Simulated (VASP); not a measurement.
# A VASP study of CdPbSO (AM05): structure first, properties next, part 3 of 6

What structure does CdPbSO take at this level, and what are its properties? The cell is invented: it takes the structure of a Materials Project entry for PbS (space group 187 there), with some of its atoms replaced by other elements, volume scaled by an estimate. It may not be a known or stable phase.

VASP 6.6.1; AM05; plane waves and PAW (Pb_d, Cd, S, O); invented cell.

So far, gap on the k-mesh (eV): step 2 (rough relaxation of the start cell) 0.550; step 3 (full relaxation (AM05)) 0.462; step 4 (second relaxation) 0.384.

## Step 5: Density, ELF and potential (AM05)

A single point on the relaxed cell gives a clean self-consistent state, with density, ELF and potential written out.

INCAR reads:

```
SYSTEM = CdPbSO
PREC = Accurate
ENCUT = 520
EDIFF = 1E-06
NELM = 100
ISMEAR = 0
SIGMA = 0.05
LREAL = .FALSE.
ALGO = Normal
GGA = AM
NBANDS = 25
LORBIT = 11
LWAVE = .FALSE.
LCHARG = .TRUE.
ISIF = 2
LELF = .TRUE.
LVHAR = .TRUE.
```

POSCAR reads:

```
CdPbSO
1.0
    3.6294628518     -0.0000000177      0.0000000000
   -1.8147309560      3.1432074901      0.0000000000
    0.0000000000      0.0000000000      6.7333219840
Pb Cd S O
1 1 1 1
Direct
    0.0000000000      0.0000000000      0.0387605951
    0.0000000000      0.0000000000      0.4933051496
    0.6666666700      0.3333333300      0.7183897704
    0.6666666700      0.3333333300      0.2495444849
```

KPOINTS reads:

```
Automatic mesh
0
Gamma
8 8 4
0 0 0
```

The projector-augmented-wave data sets are Pb_d, Cd, S and O (PBE family, release 64).

The run is started by

```sh
$ mpirun -np 2 vasp_std
```

The log of the run:

```text
[banner, memory and clock lines left out]
running    2 mpi-ranks, on    1 nodes
 distrk:  each k-point on    2 cores,    1 groups
 distr:  one band on    1 cores,    2 groups

 POSCAR found type information on POSCAR PbCdS O
 POSCAR found :  4 types and       4 ions
 [... a notice as in an earlier step ...]

 LDA part: xc-table for (Slater+PW92), standard interpolation
|                                                                             |
|           W    W    AA    RRRRR   N    N  II  N    N   GGGG   !!!           |
|           W    W   A  A   R    R  NN   N  II  NN   N  G    G  !!!           |
|           W    W  A    A  R    R  N N  N  II  N N  N  G       !!!           |
|           W WW W  AAAAAA  RRRRR   N  N N  II  N  N N  G  GGG   !            |
|           WW  WW  A    A  R   R   N   NN  II  N   NN  G    G                |
|           W    W  A    A  R    R  N    N  II  N    N   GGGG   !!!           |
|                                                                             |
|     The number of bands has been changed from the values supplied in        |
|     The orbitals not found in the WAVECAR file will be initialized with     |
|     random numbers, which is usually adequate. For correlated               |
|     calculations, however, you should redo the groundstate calculation.     |
|     I found NBANDS = 25. Now, NBANDS = 26.                                  |
|                                                                             |

 POSCAR, INCAR and KPOINTS ok, starting setup
 FFT: planning ... GRIDC
 FFT: planning ... GRID_SOFT
 FFT: planning ... GRID
 WAVECAR not read
 entering main loop
       N       E                     dE             d eps       ncg     rms          rms(c)
DAV:   1     0.363891843845E+03    0.36389E+03   -0.18200E+04  1822   0.159E+03
DAV:   2     0.161503826125E+02   -0.34774E+03   -0.33469E+03  1890   0.414E+02
DAV:   3    -0.174377548095E+02   -0.33588E+02   -0.32797E+02  2378   0.132E+02
DAV:   4    -0.184908220859E+02   -0.10531E+01   -0.10497E+01  2086   0.241E+01
DAV:   5    -0.185193379224E+02   -0.28516E-01   -0.28505E-01  2300   0.427E+00    0.110E+01
DAV:   6    -0.163980539279E+02    0.21213E+01   -0.12082E+01  2674   0.351E+01    0.951E+00
DAV:   7    -0.159354370691E+02    0.46262E+00   -0.44038E+00  2414   0.126E+01    0.509E+00
DAV:   8    -0.159061553452E+02    0.29282E-01   -0.53674E-01  1900   0.470E+00    0.172E+00
DAV:   9    -0.159068210370E+02   -0.66569E-03   -0.33578E-02  2510   0.151E+00    0.291E-01
DAV:  10    -0.159061301665E+02    0.69087E-03   -0.70920E-03  2496   0.623E-01    0.118E-01
DAV:  11    -0.159062540771E+02   -0.12391E-03   -0.50611E-04  2154   0.152E-01    0.466E-02
DAV:  12    -0.159063028039E+02   -0.48727E-04   -0.15894E-04  2184   0.869E-02    0.215E-02
DAV:  13    -0.159063070845E+02   -0.42806E-05   -0.12192E-05  2348   0.258E-02    0.884E-03
DAV:  14    -0.159063075278E+02   -0.44322E-06   -0.41835E-06  2052   0.158E-02
   1 F= -.15906308E+02 E0= -.15906308E+02  d E =-.364141E-09
```

The job ended after 77 s (2 MPI ranks of AMD EPYC 7R43, shared host; peak memory 0.33 GiB).

From OUTCAR (step 5):

```text
   k-points           NKPTS =     35   k-points in BZ     NKDIM =     35   number of bands    NBANDS=     26

   NELECT =      38.0000    total number of electrons

 E-fermi :   4.7561

 k-point     1 :       0.0000    0.0000    0.0000
  band No.  band energies     occupation
    ...
     15       2.6736      2.00000
     16       2.6736      2.00000
     17       2.6822      2.00000
     18       4.4943      2.00000
     19       4.4943      2.00000
     20       7.2571      0.00000
     21       7.9383      0.00000
     22      10.7203      0.00000
     23      10.7203      0.00000
     24      11.7223      0.00000
    ...

  Total       -0.0061924     -0.0061924      0.0078113     -0.0000000     -0.0000000      0.0000000
  in kB       -0.1291590     -0.1291591      0.1629248     -0.0000000     -0.0000000      0.0000000
  external PRESSURE =      -0.0317978 kB  Pullay stress =       0.0000000 kB

 POSITION                                       TOTAL-FORCE (eV/Angst)
 -----------------------------------------------------------------------------------
      0.00000      0.00000      0.26099        -0.000000     -0.000000      0.002153
      0.00000      0.00000      3.32158         0.000000     -0.000000      0.004494
      1.81473      1.04774      4.83715         0.000000      0.000000      0.002220
      1.81473      1.04774      1.68026        -0.000000      0.000000     -0.008867
 -----------------------------------------------------------------------------------
    total drift:                               -0.000035      0.000023      0.001216

  FREE ENERGIE OF THE ION-ELECTRON SYSTEM (eV)
  ---------------------------------------------------
  free  energy   TOTEN  =       -15.9063075278 eV

  energy  without entropy=      -15.9063075274  energy(sigma->0) =      -15.90630753

[... 10 parts as in an earlier step ...]

[... 6 further parts left out ...]
```

This step gave:

```yaml
scf_cycles: 14
bands: 26
pressure: -0.003180 GPa
```

Valence electrons inside each PAW sphere by angular momentum. Sphere charges, by row:

```tsv
atom	s (e)	p (e)	d (e)	tot (e)
Pb1	1.467	0.525	9.854	11.85
Cd2	0.389	0.262	9.583	10.23
S3	1.339	2.358	0	3.696
O4	1.586	3.257	0	4.843
```

Valence density in the ac plane at fractional y = 0.000, with atoms of Pb and Cd within 0.2 Å of it. It is the smooth field of the valence electrons, not physical close to the nuclei.

Values in e/Å³, 24 rows by 14 columns, each cell a mean:
```
4.1 3.4 2.1 0.8 0.3 0.2 0.1 0.1 0.1 0.2 0.4 1.2 2.4 3.6
1.9 1.5 0.9 0.4 0.2 0.1 0.1 0.1 0.1 0.1 0.3 0.6 1.1 1.7
0.6 0.5 0.3 0.2 0.2 0.1 0.1 0.1 0.1 0.1 0.2 0.3 0.4 0.5
0.2 0.2 0.2 0.1 0.1 0.2 0.2 0.2 0.2 0.2 0.1 0.1 0.2 0.2
0.1 0.1 0.1 0.1 0.2 0.2 0.3 0.3 0.3 0.2 0.2 0.1 0.1 0.1
0.1 0.1 0.1 0.1 0.2 0.3 0.4 0.4 0.3 0.3 0.2 0.1 0.1 0.1
0.1 0.1 0.1 0.2 0.2 0.3 0.4 0.4 0.4 0.3 0.2 0.1 0.1 0.1
0.2 0.2 0.2 0.2 0.2 0.3 0.4 0.4 0.3 0.3 0.2 0.2 0.2 0.2
0.7 0.6 0.4 0.3 0.2 0.3 0.3 0.3 0.3 0.2 0.2 0.3 0.4 0.6
2.7 2.1 1.1 0.5 0.3 0.2 0.2 0.2 0.2 0.2 0.3 0.6 1.3 2.3
6.3 4.9 2.6 0.9 0.3 0.2 0.1 0.1 0.1 0.2 0.4 1.3 3.2 5.3
9.1 7.0 3.8 1.2 0.4 0.2 0.1 0.1 0.1 0.2 0.5 1.8 4.5 7.6
8.2 6.3 3.4 1.1 0.3 0.1 0.1 0.1 0.1 0.2 0.4 1.6 4.1 6.9
4.8 3.8 2.0 0.7 0.3 0.1 0.1 0.1 0.1 0.1 0.3 1.0 2.4 4.1
1.7 1.3 0.7 0.3 0.2 0.1 0.1 0.1 0.1 0.1 0.2 0.4 0.9 1.4
0.4 0.4 0.3 0.2 0.1 0.1 0.1 0.1 0.1 0.1 0.1 0.2 0.3 0.4
0.2 0.2 0.1 0.1 0.1 0.1 0.2 0.2 0.2 0.1 0.1 0.1 0.1 0.2
0.2 0.2 0.1 0.1 0.1 0.2 0.2 0.2 0.2 0.2 0.1 0.1 0.1 0.2
0.3 0.3 0.2 0.2 0.2 0.2 0.2 0.2 0.2 0.2 0.2 0.2 0.2 0.3
1.2 1.0 0.6 0.3 0.2 0.2 0.2 0.2 0.2 0.2 0.2 0.4 0.7 1.0
3.1 2.6 1.5 0.6 0.3 0.2 0.1 0.1 0.1 0.2 0.3 0.9 1.8 2.7
5.9 4.8 2.9 1.1 0.4 0.2 0.1 0.1 0.1 0.2 0.5 1.6 3.4 5.2
7.9 6.4 3.8 1.5 0.5 0.2 0.1 0.1 0.1 0.3 0.7 2.2 4.5 6.9
7.2 5.8 3.5 1.4 0.5 0.2 0.1 0.1 0.1 0.2 0.6 2.0 4.1 6.2
```
Columns run along a (3.6 Å), rows up along c (6.7 Å). Atoms in or near the plane, at fractional coordinates: Pb at (0.00, 0.04), Cd at (0.00, 0.49).

Electrostatic potential energy in the ac plane at fractional y = 0.000, with atoms of Pb and Cd within 0.2 Å of it. With pseudopotentials it is smooth inside the atoms' cores, unlike the true potential.

Ten even steps from '0' (-78 eV) to '9' (4 eV), each cell a mean:
```
01368999998531
44689999999764
78899999999988
99999999999999
99999999999999
99999999999999
99999999999999
99999999999999
88899999999988
88889999999888
77888999998877
77788999998877
77788999998877
77889999998887
88889999999888
88999999999988
99999999999999
99999999999999
88999999999998
56789999999876
12479999998642
00258999997410
00047999997300
00158999997300
```
Columns run along a (3.6 Å; values clipped at the 3rd and 97th percentile), rows up along c (6.7 Å). Atoms in or near the plane, at fractional coordinates: Pb at (0.00, 0.04), Cd at (0.00, 0.49).

ELF in the ac plane at fractional y = 0.000, with atoms of Pb and Cd within 0.2 Å of it. It is the smooth field of the valence electrons, not physical close to the nuclei.

Ten even steps from '_' (0.00) to '@' (0.79), each cell a mean:
```
::--++**==::......--++**++--
++****==--::......::--++**++
++++==::::::------::::--==++
::::::::::==**##**==::..::::
......::==##%%@@%%**==......
____..--**%%@@@@@@%%++::..__
......--**@@@@@@@@%%**--....
::....--++%%@@@@@@##++::....
--::::::--**%%%%##++--::::::
..::--::::--++**++--::::::::
____::--::::----::::::--..__
____..--::..........::::____
____..--::....__....::::____
__..::--....______..::--::__
::::::::..............::--::
::::......::------........::
..........--++++==--........
........::==++**++--::......
----::..::--++++==::..::::--
**++++--::::----::::::--++++
====++++--....::..::--++++==
..::==++==::......::++++--::
**::--++++--......--++++::::
--::--**++--..__..--++++::::
```
Columns run along a (3.6 Å), rows up along c (6.7 Å). Atoms in or near the plane, at fractional coordinates: Pb at (0.00, 0.04), Cd at (0.00, 0.49).

In this run the pressure is 0.00 GPa, small enough to go on.

## Step 6: Band structure (AM05)

Levels along the symmetry lines show where the bands peak and cross; KPOINTS_OPT computes them in the converged potential.

INCAR reads:

```
SYSTEM = CdPbSO
PREC = Accurate
ENCUT = 520
EDIFF = 1E-06
NELM = 100
ISMEAR = 0
SIGMA = 0.05
LREAL = .FALSE.
ALGO = Normal
GGA = AM
NBANDS = 33
LORBIT = 11
LWAVE = .FALSE.
LCHARG = .FALSE.
KPAR = 2
```

POSCAR is that of step 5.

KPOINTS is that of step 5.

KPOINTS_OPT reads:

```
Line mode
16
Line-mode
Reciprocal
  0.00000000   0.00000000   0.00000000 GAMMA
  0.50000000   0.00000000   0.00000000 M

  0.50000000   0.00000000   0.00000000 M
  0.33333333   0.33333333   0.00000000 K

  0.33333333   0.33333333   0.00000000 K
  0.00000000   0.00000000   0.00000000 GAMMA

  0.00000000   0.00000000   0.00000000 GAMMA
  0.00000000   0.00000000   0.50000000 A

  0.00000000   0.00000000   0.50000000 A
  0.50000000   0.00000000   0.50000000 L

  0.50000000   0.00000000   0.50000000 L
  0.33333333   0.33333333   0.50000000 H

  0.33333333   0.33333333   0.50000000 H
  0.00000000   0.00000000   0.50000000 A

  0.50000000   0.00000000   0.50000000 L
  0.50000000   0.00000000   0.00000000 M

  0.33333333   0.33333333   0.00000000 K
  0.33333333   0.33333333   0.50000000 H
```

The run is started by

```sh
$ mpirun -np 2 vasp_std
```

The log of the run:

```text
[... set-up lines as in an earlier step ...]
 entering main loop
       N       E                     dE             d eps       ncg     rms          rms(c)
DAV:   1     0.369389743999E+03    0.36939E+03   -0.17444E+04  2310   0.127E+03
DAV:   2     0.150594783588E+02   -0.35433E+03   -0.33002E+03  2384   0.351E+02
DAV:   3    -0.174874128282E+02   -0.32547E+02   -0.31844E+02  2836   0.113E+02
DAV:   4    -0.184916835081E+02   -0.10043E+01   -0.10019E+01  2692   0.196E+01
DAV:   5    -0.185195433323E+02   -0.27860E-01   -0.27853E-01  3067   0.356E+00    0.109E+01
DAV:   6    -0.164188194714E+02    0.21007E+01   -0.93777E+00  3472   0.277E+01    0.977E+00
DAV:   7    -0.159391319413E+02    0.47969E+00   -0.40353E+00  3101   0.996E+00    0.501E+00
DAV:   8    -0.159063737965E+02    0.32758E-01   -0.51383E-01  2631   0.379E+00    0.177E+00
DAV:   9    -0.159068199413E+02   -0.44614E-03   -0.29164E-02  2911   0.120E+00    0.296E-01
DAV:  10    -0.159061783786E+02    0.64156E-03   -0.47464E-03  3141   0.439E-01    0.138E-01
DAV:  11    -0.159062598924E+02   -0.81514E-04   -0.47895E-04  2886   0.119E-01    0.517E-02
DAV:  12    -0.159063019305E+02   -0.42038E-04   -0.13573E-04  2767   0.683E-02    0.191E-02
DAV:  13    -0.159063069888E+02   -0.50583E-05   -0.95952E-06  2756   0.185E-02    0.859E-03
DAV:  14    -0.159063075554E+02   -0.56654E-06   -0.33933E-06  2529   0.125E-02
   1 F= -.15906308E+02 E0= -.15906308E+02  d E =-.363391E-09
 Start KPOINTS_OPT (optional k-point list driver)
k-point batch [1-35\144]
       N       E                     dE             ncg
DAV:   1     0.716682020614E+04   -0.28722E+05     2318
DAV:   2    -0.485867645875E+04   -0.12025E+05     2419
DAV:   3    -0.593843827384E+04   -0.10798E+04     2760
DAV:   4    -0.597242165405E+04   -0.33983E+02     2724
DAV:   5    -0.597336353186E+04   -0.94188E+00     3132
DAV:   6    -0.597339945647E+04   -0.35925E-01     2935
DAV:   7    -0.597340126086E+04   -0.18044E-02     3427
DAV:   8    -0.597340127480E+04   -0.13940E-04     2339
DAV:   9    -0.597340127525E+04   -0.44027E-06     1969
[...]
k-point batch [141-144\144]
       N       E                     dE             ncg
DAV:   1     0.393718947027E+05   -0.51029E+04      264
DAV:   2     0.380176977328E+05   -0.13542E+04      280
DAV:   3     0.378972927633E+05   -0.12040E+03      308
DAV:   4     0.378935344403E+05   -0.37583E+01      320
DAV:   5     0.378934246421E+05   -0.10980E+00      352
DAV:   6     0.378934200513E+05   -0.45908E-02      335
DAV:   7     0.378934198081E+05   -0.24320E-03      408
DAV:   8     0.378934198074E+05   -0.71801E-06      237
```

Wall time 3.3 min (2 MPI ranks); peak memory 0.5 GiB.

Parts of OUTCAR (step 6):

```text
   k-points           NKPTS =     35   k-points in BZ     NKDIM =     35   number of bands    NBANDS=     33

   NELECT =      38.0000    total number of electrons

 E-fermi :   4.7559

 k-point     1 :       0.0000    0.0000    0.0000
  band No.  band energies     occupation
    ...
     15       2.6735      2.00000
     16       2.6735      2.00000
     17       2.6821      2.00000
     18       4.4943      2.00000
     19       4.4943      2.00000
     20       7.2571      0.00000
     21       7.9383      0.00000
     22      10.7203      0.00000
     23      10.7203      0.00000
     24      11.7223      0.00000
    ...

  Total       -0.0056412     -0.0056412      0.0083272     -0.0000000     -0.0000000      0.0000000
  in kB       -0.1176613     -0.1176613      0.1736861     -0.0000000     -0.0000000      0.0000000
  external PRESSURE =      -0.0205455 kB  Pullay stress =       0.0000000 kB

 POSITION                                       TOTAL-FORCE (eV/Angst)
 -----------------------------------------------------------------------------------
      0.00000      0.00000      0.26099         0.000000     -0.000000      0.002155
      0.00000      0.00000      3.32158        -0.000000      0.000000      0.004538
      1.81473      1.04774      4.83715         0.000000     -0.000000      0.002195
      1.81473      1.04774      1.68026        -0.000000      0.000000     -0.008889
 -----------------------------------------------------------------------------------
    total drift:                               -0.000035      0.000023      0.001268

  FREE ENERGIE OF THE ION-ELECTRON SYSTEM (eV)
  ---------------------------------------------------
  free  energy   TOTEN  =       -15.9063075554 eV

  energy  without entropy=      -15.9063075550  energy(sigma->0) =      -15.90630756

[... 9 parts as in an earlier step ...]

[... 7 further parts left out ...]
```

Spin-orbit coupling is off here; with elements this heavy it splits and shifts levels by tenths of an eV or more.

This step gave:

```
bands                             : 33
pressure                          : -0.002055 GPa
least gap on mesh and path        : 0.3707 eV
least direct gap on mesh and path : 0.6680 eV
valence top at k                  : 0.1333, 0.1333, 0.5
```

Electronic bands along the path, in eV, zero at the valence-band top; v1 is the highest filled band, c1 the lowest empty one:

```tsv
point	v4	v3	v2	v1	c1	c2	c3	c4
Γ	-1.90	-1.89	-0.08	-0.08	2.68	3.36	6.15	6.15
0.53 of the way	-2.28	-1.52	-1.10	-0.53	1.38	3.68	4.93	5.59
M	-2.63	-2.46	-0.97	-0.77	0.37	3.30	4.80	4.87
0.47 of the way	-3.37	-2.30	-1.36	-0.88	1.05	2.98	3.54	5.63
K	-3.71	-2.30	-1.94	-0.79	1.10	2.84	3.33	5.10
0.53 of the way	-2.53	-1.50	-0.93	-0.79	1.73	3.36	4.67	5.85
Γ	-1.90	-1.89	-0.08	-0.08	2.68	3.36	6.15	6.15
0.53 of the way	-1.89	-1.42	-0.08	-0.08	1.34	4.83	6.22	6.22
A	-1.88	-0.92	-0.09	-0.09	0.58	5.92	6.29	6.29
0.53 of the way	-2.75	-2.17	-0.67	-0.10	2.22	2.92	4.80	5.69
L	-2.76	-2.42	-1.08	-0.89	1.84	2.93	3.46	5.24
0.47 of the way	-2.85	-2.49	-1.98	-0.88	2.05	3.18	4.08	4.59
H	-2.99	-2.75	-2.32	-1.06	1.97	3.49	4.58	4.63
0.53 of the way	-2.65	-2.34	-1.07	-0.01	2.40	3.24	4.43	5.91
A	-1.88	-0.92	-0.09	-0.09	0.58	5.92	6.29	6.29
jump to L	-2.76	-2.42	-1.08	-0.89	1.84	2.93	3.46	5.24
0.53 of the way	-2.54	-2.13	-1.35	-0.90	1.03	3.27	4.13	5.03
M	-2.63	-2.46	-0.97	-0.77	0.37	3.30	4.80	4.87
jump to K	-3.71	-2.30	-1.94	-0.79	1.10	2.84	3.33	5.10
0.47 of the way	-3.44	-2.35	-1.68	-1.34	1.50	3.00	3.88	5.05
H	-2.99	-2.75	-2.32	-1.06	1.97	3.49	4.58	4.63
```

Of the projections kept (Pb, Cd, S, O), the largest for each band there; the rest of the weight can lie on other orbitals:

```tsv
point	v4	v3	v2	v1	c1	c2	c3	c4
Γ	O 0.92	O 0.72	S 0.89	S 0.89	Pb 0.38	S 0.33	Pb 0.90	Pb 0.90
M	O 0.77	O 0.43	O 0.47	S 0.68	Pb 0.40	O 0.52	Cd 0.36	Pb 0.80
K	O 0.46	Pb 0.34	S 0.40	O 0.49	Pb 0.62	O 0.48	Pb 0.58	O 0.40
Γ	O 0.92	O 0.72	S 0.89	S 0.89	Pb 0.38	S 0.33	Pb 0.90	Pb 0.90
A	O 0.93	O 0.35	S 0.90	S 0.90	O 0.39	Cd 0.39	Pb 0.95	Pb 0.95
L	O 0.49	O 0.87	S 0.82	O 0.47	Pb 0.43	Cd 0.62	Pb 0.51	Pb 0.73
```

The path finds the gap of the mesh within 0.02 eV, so the mesh comes close to both band edges.

[end of part 3 of 6]

[Lines on the potential files, build, host, timing and source positions are cut from VASP's logs without a mark.]

[Logs are printed without paths, hosts, clocks, repeated set-up lines and the standing remarks that a program may print on its own settings, such as how far it seeks lower states.]

[Hosts, paths, dates, database ids (printed as entryN), source tags and the programs' standing remarks are cut or masked in the printed files.]

[A measured line is paired with the nearest computed mode of its activity, which favours agreement.]

[In band tables of VASP the shares of atoms and orbitals are scaled to a sum of 1 inside the atoms' spheres.]
